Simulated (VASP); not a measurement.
VASP runs on VN (rock salt) share one base input (PBE GGA, plane waves, VASP's PBE PAW potentials (set 64)) and change the settings named in each case.

INCAR:
```
! general
SYSTEM  = VN
PREC    = Accurate
ENCUT   = 520
LREAL   = .FALSE.
LASPH   = .TRUE.

! electronic loop
EDIFF   = 1E-6
NELM    = 100
ALGO    = Normal
LMAXMIX = 4

! smearing
ISMEAR  = 1
SIGMA   = 0.1

! functional
GGA     = PE

! ions
ISIF    = 2

! output
LWAVE   = .FALSE.
LCHARG  = .FALSE.
```

File KPOINTS:
```
Automatic mesh
0
Gamma
14 14 14
0 0 0
```

**POSCAR**
```
VN
2.9536910
  0.0000000000   0.7216117055   0.6922978741
  0.6844334766   0.0000000000   0.6922978741
  0.6844334766   0.7216117055   0.0000000000
V N
1 1
Cart
  0.0000000000   0.0000000000   0.0000000000
  0.7166100632   0.7216117055   0.6922978741
```

POTCAR, in this order: V_sv N (PBE.64 set). Program: vasp_std.

| change | E(σ→0) (eV/atom) | pressure (GPa) | −TS (eV) | irreducible k-points |
|---|---|---|---|---|
| base run | -9.6151 | 0.83 | 0.0003 | 428 |
| KPOINTS 5×5×5 Γ-centred mesh | -9.6386 | 0.20 | -0.0029 | 27 |
| KPOINTS 7×7×7 Γ-centred mesh | -9.6157 | 0.84 | -0.0008 | 64 |
| KPOINTS 8×8×8 Γ-centred mesh | -9.6166 | 0.78 | 0.0000 | 95 |
| KPOINTS 9×9×9 Γ-centred mesh | -9.6108 | 0.97 | -0.0007 | 125 |
| KPOINTS 10×10×10 Γ-centred mesh | -9.6191 | 0.67 | 0.0012 | 171 |
| KPOINTS 11×11×11 Γ-centred mesh | -9.6143 | 0.87 | 0.0003 | 216 |
| KPOINTS 18×18×18 Γ-centred mesh | -9.6155 | 0.83 | 0.0002 | 865 |

Left out are runs that ran out of time, are held back, or changed the cell or the kind of run, fixed moments of cells without a moment, rows past the twelfth, gaps on odd meshes, pressures of charged cells and columns that move by less than the noise.

The compound is VN in the rock salt structure, which distorts at low temperature. The cell was not relaxed at this level. It is a hypothetical one, rock salt strained along its axes with N moved off-centre, and not the low-temperature phase. The run is not spin-polarised, so no magnetic state was tried. VASP warned that the highest band is occupied, so more bands are needed.
